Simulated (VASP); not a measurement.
# Ni5C2 in VASP: single point with r2SCAN+rVV10

Aim: the single point of Ni5C2 with r2SCAN+rVV10.

Program: VASP 6.6.1. These are calculated values, not measurements. Logs are shortened: lines on timing, memory, paths and dates and some standing lists are left out, and cuts for length are marked.

### Step 1. The slab as given

The cell holds a slab with vacuum, 7 atoms: a = 2.492 Å, b = 2.492 Å, c = 24.336 Å, α = 90.00°, β = 90.00°, γ = 120.00°.

The cell was built by a generator and needn't be a form met in nature.

### Step 2. Single point, r2SCAN+rVV10, collinear spin, ferromagnetic start

The input, INCAR:

```
SYSTEM = Ni5C2
PREC     = Accurate       ! precision mode
ENCUT    = 520            ! plane-wave cutoff, eV
EDIFF    = 1E-6           ! SCF threshold, eV
ISMEAR   = -1             ! smearing method
SIGMA    = 0.05           ! smearing width, eV
LREAL    = .FALSE.        ! projectors in reciprocal space
LASPH    = .TRUE.         ! aspherical terms in the spheres
NELM     = 120            ! most SCF steps
ALGO     = Normal         ! electronic algorithm
ISIF     = 2              ! what is computed and relaxed
LWAVE    = .FALSE.        ! write WAVECAR
LCHARG   = .FALSE.        ! write CHGCAR
ISPIN    = 2              ! spin polarisation
MAGMOM   = 1 1 1 1 1 0 0  ! initial moments
LORBIT   = 11             ! projections on sites
LMAXMIX  = 4              ! l up to which the mixer works
METAGGA  = R2SCAN         ! meta-GGA
LMIXTAU  = .TRUE.       
LUSE_VDW = .TRUE.       
IVDW_NL  = 2            
BPARAM   = 11.95        
CPARAM   = 0.0093
```

The input, KPOINTS:

```
regular mesh
0
G
  12 12 1
  0 0 0
```

The input, POSCAR:

```
Ni5C2
1.0
    2.4920000000      0.0000000000      0.0000000000
   -1.2460000000      2.1581353062      0.0000000000
    0.0000000000      0.0000000000     24.3360000000
Ni C
5 2
Direct
    0.0000000000      0.0000000000      0.2670940171
    0.3333333333      0.6666666667      0.3506738988
    0.6666666667      0.3333333333      0.4342537804
    0.0000000000      0.0000000000      0.5178336621
    0.3333333333      0.6666666667      0.6014135437
    0.3333333333      0.6666666667      0.7329059829
    0.6666666667      0.3333333333      0.7329059829
```

Potentials or basis: VASP PAW PBE potentials, release 64 (Ni, C).

Run with:

```bash
$ cat potpaw_PBE.64/Ni/POTCAR potpaw_PBE.64/C/POTCAR > POTCAR
$ mpirun -np 1 vasp_std > vasp.out
```

OUTCAR:

```text
SYSTEM = Ni5C2
   PREC = Accurate
   ENCUT = 520
   EDIFF = 1E-6
   ISMEAR = -1
   LREAL = .FALSE.
   LASPH = .TRUE.
   NELM = 120
   ISIF = 2
   ISPIN = 2
   LORBIT = 11
   METAGGA = R2SCAN
   IVDW_NL = 2
   BPARAM = 11.95

 ion  position               nearest neighbor table
   1  0.000  0.000  0.267-   2 2.49   2 2.49   2 2.49
   2  0.333  0.667  0.351-   3 2.49   3 2.49   3 2.49   1 2.49   1 2.49   1 2.49
   3  0.667  0.333  0.434-   2 2.49   2 2.49   2 2.49   4 2.49   4 2.49   4 2.49
   4  0.000  0.000  0.518-   5 2.49   5 2.49   5 2.49   3 2.49   3 2.49   3 2.49
   5  0.333  0.667  0.601-   4 2.49   4 2.49   4 2.49
   6  0.333  0.667  0.733-   7 1.44   7 1.44   7 1.44
   7  0.667  0.333  0.733-   6 1.44   6 1.44   6 1.44

  LATTYP: Found a hexagonal cell.
 ALAT       =     2.4920000000
 C/A-ratio  =     9.7656500803

  Lattice vectors:

 A1 = (   2.4920000000,   0.0000000000,   0.0000000000)
 A2 = (  -1.2460000000,   2.1581353062,   0.0000000000)
 A3 = (   0.0000000000,   0.0000000000,  24.3360000000)

Analysis of symmetry for initial positions (statically):
=====================================================================
 Subroutine PRICEL returns:
 Original cell was already a primitive cell.

 Routine SETGRP: Setting up the symmetry group for a
 hexagonal supercell.

 Subroutine GETGRP returns: Found  6 space group operations
 (whereof  6 operations were pure point group operations)
 out of a pool of 24 trial point group operations.

The static configuration has the point symmetry C_3v.

Analysis of symmetry for dynamics (positions and initial velocities):
=====================================================================
 Subroutine PRICEL returns:
 Original cell was already a primitive cell.

 Routine SETGRP: Setting up the symmetry group for a
 hexagonal supercell.

 Subroutine GETGRP returns: Found  6 space group operations
 (whereof  6 operations were pure point group operations)
 out of a pool of 24 trial point group operations.

The dynamic configuration has the point symmetry C_3v.

Analysis of structural, dynamic, and magnetic symmetry:
=====================================================================
 Subroutine PRICEL returns:
 Original cell was already a primitive cell.

 Routine SETGRP: Setting up the symmetry group for a
 hexagonal supercell.

 Subroutine GETGRP returns: Found  6 space group operations
 (whereof  6 operations were pure point group operations)
 out of a pool of 24 trial point group operations.

The overall configuration has the point symmetry C_3v.

 Subroutine INISYM returns: Found  6 space group operations
 (whereof  6 operations are pure point group operations),
 and found     1 'primitive' translations

----------------------------------------------------------------------------------------

                                     Primitive cell

  volume of cell :     130.8808

  direct lattice vectors                    reciprocal lattice vectors
     2.492000000  0.000000000  0.000000000     0.401284109  0.231681488  0.000000000
    -1.246000000  2.158135306  0.000000000     0.000000000  0.463362977  0.000000000
     0.000000000  0.000000000 24.336000000     0.000000000  0.000000000  0.041091387

  length of vectors
     2.492000000  2.492000000 24.336000000     0.463362977  0.463362977  0.041091387

  position of ions in fractional coordinates (direct lattice)
     0.000000000  0.000000000  0.267094017
     0.333333333  0.666666667  0.350673899
     0.666666667  0.333333333  0.434253780
     0.000000000  0.000000000  0.517833662
     0.333333333  0.666666667  0.601413544
     0.333333333  0.666666667  0.732905983
     0.666666667  0.333333333  0.732905983

  ion indices of the primitive-cell ions
   primitive index   ion index
                 1           1
                 2           2
                 3           3
                 4           4
                 5           5
                 6           6
                 7           7

[... 33 lines left out ...]
  0.416667  0.000000  0.000000      6.000000
[... 11 lines left out ...]
  0.333333  0.250000  0.000000     12.000000
  0.333333  0.333333  0.000000      2.000000
   k-points           NKPTS =     19   k-points in BZ     NKDIM =     19   number of bands    NBANDS=     37
   number of dos      NEDOS =    301   number of ions     NIONS =      7
   total plane-waves  NPLWV =  76800
   dimension x,y,z NGX =    20 NGY =   20 NGZ =  192
   dimension x,y,z NGXF=    40 NGYF=   40 NGZF=  384
   ions per type =               5   2
   NGX,Y,Z   is equivalent  to a cutoff of  13.34, 13.34, 13.12 a.u.
   NGXF,Y,Z  is equivalent  to a cutoff of  26.68, 26.68, 26.23 a.u.
 SYSTEM =  Ni5C2
   PREC   = accura    normal or accurate (medium, high low for compatibility)
   ISTART =      0    job   : 0-new  1-cont  2-samecut
   ICHARG =      2    charge: 1-file 2-atom 10-const
   ISPIN  =      2    spin polarized calculation?
   LNONCOLLINEAR =      F non collinear calculations
   LSORBIT =      F    spin-orbit coupling
   LASPH  =      T    aspherical Exc in radial PAW
   ENCUT  =  520.0 eV  38.22 Ry    6.18 a.u.   4.63  4.63 45.25*2*pi/ulx,y,z
   NELM   =    120;   NELMIN=  2; NELMDL= -5     # of ELM steps
   EDIFF  = 0.1E-05   stopping-criterion for ELM
   LREAL  =      F    real-space projection
   EDIFFG = 0.1E-04   stopping-criterion for IOM
   NSW    =      0    number of steps for IOM
   IBRION =     -1    ionic relax: 0-MD 1-quasi-New 2-CG
   NFREE  =      0    steps in history (QN), initial steepest desc. (CG)
   ISIF   =      2    stress and relaxation
   ISYM   =      2    0-nonsym 1-usesym 2-fastsym
   POTIM  = 0.5000    time-step for ionic-motion
   TEBEG  =    0.0;   TEEND  =   0.0 temperature during run
   PSTRESS=    0.0 pullay stress
   NELECT =      58.0000    total number of electrons
   NUPDOWN=      -1.0000    fix difference up-down
   EMIN   =  10.00;   EMAX   =-10.00  energy-range for DOS
   EFERMI =   0.00;   METHOD = LEGACY
   ISMEAR =    -1;   SIGMA  =   0.05  broadening in eV -4-tet -1-fermi 0-gaus
   EFERMI_NEDOS =   21; number of points for ismear=-14 and -15
   IALGO  =     38    algorithm
   IMIX   =      4    mixing-type and parameters
     AMIX     =   0.40;   BMIX     =  1.00
     AMIX_MAG =   1.60;   BMIX_MAG =  1.00
  volume/ion in A,a.u.               =      18.70       126.18
  Fermi-wavevector in a.u.,A,eV,Ry     =   1.248127  2.358618 21.195450  1.557822
  Thomas-Fermi vector in A             =   2.382228
   LORBIT       =     11    0 simple, 1 ext, 2 COOP (PROOUT), +10 PAW based schemes
   METAGGA = R2SCAN    functional components
   LHFCALC =     F    Hartree Fock is set to
   AEXX    =    0.0000 exact exchange contribution
   IVDW_NL    =     2    kernel type
   BPARAM     =11.9500
   IVDW    =     0    specifies the selected vdW correction
   LEPSILON=     F    determine dielectric tensor
   LRPA    =     F    only Hartree local field effects (RPA)
 spin polarized calculation
  energy-cutoff  :      520.00
  volume of cell :      130.88
 maximum number of plane-waves:      3561
 NGX is ok and might be reduce to    20
   NGX =  9   NGY =  9   NGZ = 91

 number of electron      58.0000008 magnetization       3.8478207

 Free energy of the ion-electron system (eV)
  ---------------------------------------------------
  ext. energy  EPLUGINS =         0.00000000
  ---------------------------------------------------
  free energy    TOTEN  =       -76.58386581 eV

  energy without entropy =      -76.54173979  energy(sigma->0) =      -76.56280280

 E-fermi :   2.5051     XC(G=0):  -8.1755

 val. band max:        2.5048867356   @ k =   0.3333   0.0000   0.0000
 cond. band min:       2.5069491963   @ k =   0.0833  -0.0000   0.0000
 fundamental gap:      0.0020624607
 Fermi energy:         2.5050995570

 spin component 1

 k-point     1 :       0.0000    0.0000    0.0000
  band No.  band energies     occupation
      1     -18.1412      1.00000
      2      -6.5820      1.00000
      3      -5.8405      1.00000
      4      -5.4762      1.00000
      5      -4.2054      1.00000
      6      -3.1183      1.00000
[... 749 lines left out ...]
     36       8.3121      0.00000
     37       9.4729      0.00000
 Fermi energy:         2.5050995570

 spin component 2

 k-point     1 :       0.0000    0.0000    0.0000
  band No.  band energies     occupation
      1     -18.1360      1.00000
      2      -6.8522      1.00000
      3      -5.9967      1.00000
      4      -5.5785      1.00000
      5      -4.3602      1.00000
      6      -2.9904      1.00000
[... 749 lines left out ...]
     36       8.6246      0.00000
     37       9.8568      0.00000

------------------------ aborting loop because EDIFF is reached ----------------------------------------

  FORCE on cell =-STRESS in cart. coord.  units (eV):
  Direction    XX          YY          ZZ          XY          YZ          ZX
  --------------------------------------------------------------------------------------
  -------------------------------------------------------------------------------------
  Total       -5.9791203     -5.9791203     -2.8980945      0.0000000      0.0000000      0.0000000
  in kB      -73.1934077    -73.1934077    -35.4770269      0.0000000      0.0000000      0.0000000
  external PRESSURE =     -60.6212808 kB  Pullay stress =       0.0000000 kB

 VOLUME and BASIS-vectors are now :
 -----------------------------------------------------------------------------
  energy-cutoff  :      520.00
  volume of cell :      130.88
      direct lattice vectors                 reciprocal lattice vectors
     2.492000000  0.000000000  0.000000000     0.401284109  0.231681488  0.000000000
    -1.246000000  2.158135306  0.000000000     0.000000000  0.463362977  0.000000000
     0.000000000  0.000000000 24.336000000     0.000000000  0.000000000  0.041091387

 POSITION                                       TOTAL-FORCE (eV/Angst)
 -----------------------------------------------------------------------------------
      0.00000      0.00000      6.50000        -0.000000     -0.000000      0.385905
     -0.00000      1.43876      8.53400         0.000000     -0.000000     -0.139278
      1.24600      0.71938     10.56800         0.000000     -0.000000      0.020538
      0.00000      0.00000     12.60200        -0.000000     -0.000000      0.146997
     -0.00000      1.43876     14.63600         0.000000     -0.000000     -0.360569
     -0.00000      1.43876     17.83600        -0.000000      0.000000     -0.045060
      1.24600      0.71938     17.83600        -0.000000     -0.000000     -0.008533
 -----------------------------------------------------------------------------------
    total drift:                                0.000003     -0.000002     -0.018963

  FREE ENERGIE OF THE ION-ELECTRON SYSTEM (eV)
  ---------------------------------------------------
  free  energy   TOTEN  =       -76.5838658117 eV

  energy  without entropy=      -76.5417397859  energy(sigma->0) =      -76.56280280

 total charge

# of ion       s       p       d       tot
------------------------------------------
    1        0.504   0.399   8.294   9.197
    2        0.510   0.516   8.290   9.316
    3        0.511   0.512   8.323   9.346
    4        0.509   0.516   8.290   9.315
    5        0.504   0.400   8.304   9.207
    6        0.867   1.744   0.000   2.612
    7        0.868   1.740   0.000   2.608
--------------------------------------------------
tot          4.274   5.827  41.500  51.601

 magnetization (x)

# of ion       s       p       d       tot
------------------------------------------
    1       -0.007  -0.038   0.857   0.812
    2       -0.006  -0.046   0.875   0.823
    3       -0.014  -0.049   0.756   0.693
    4       -0.006  -0.046   0.878   0.825
    5       -0.006  -0.038   0.844   0.800
    6       -0.001  -0.005   0.000  -0.006
    7        0.001   0.009   0.000   0.010
--------------------------------------------------
tot         -0.039  -0.214   4.210   3.957
```

It took 28 min on 1 thread of Intel Xeon 6975P-C (Granite Rapids), shared host; peak memory 0.74 GiB.

What came out:

```yaml
Free_energy: -76.5839 eV
Largest_force: 0.386 eV/Å
Band_gap_on_the_k_mesh: none (metal or under the smearing width)
Net_moment: 3.85 μB per cell
Site_moments: Ni +0.81, +0.82, +0.69, +0.80; C -0.01, +0.01 μB
Valence_electrons_inside_the_program's_atomic_spheres: Ni 9.20, 9.32, 9.35, 9.31, 9.21; C 2.61
```

Forces in eV/Å, atoms in the order of the input:
```
Ni   0.000  0.000  0.386
Ni   0.000  0.000 -0.139
Ni   0.000  0.000  0.021
Ni   0.000  0.000  0.147
Ni   0.000  0.000 -0.361
C    0.000  0.000 -0.045
C    0.000  0.000 -0.009
```

Levels at points of the mesh, in eV from the Fermi level:
Spin up:
```csv
k point,band 27,band 28,band 29,band 30,band 31,band 32,band 33,band 34,band 35,band 36
"(0.00, 0.00, 0.00)",-1.74,-1.39,-1.39,-1.22,-1.22,-1.12,-1.12,-0.66,0.14,4.16
"(0.50, 0.00, 0.00)",-0.89,-0.88,-0.87,0.19,1.17,1.62,2.14,2.45,2.52,5.84
```
Spin down:
| k point | band 23 | band 24 | band 25 | band 26 | band 27 | band 28 | band 29 | band 30 | band 31 | band 32 |
| --- | --- | --- | --- | --- | --- | --- | --- | --- | --- | --- |
| (0.00, 0.00, 0.00) | -1.28 | -0.85 | -0.85 | -0.75 | -0.75 | -0.62 | -0.62 | -0.28 | -0.01 | -0.01 |
| (0.50, 0.00, 0.00) | -0.34 | 0.27 | 0.34 | 0.47 | 0.48 | 0.53 | 0.58 | 0.61 | 1.36 | 1.85 |

Caveat: the PAW data sets were made with another functional, which shifts forces and pressure a little.
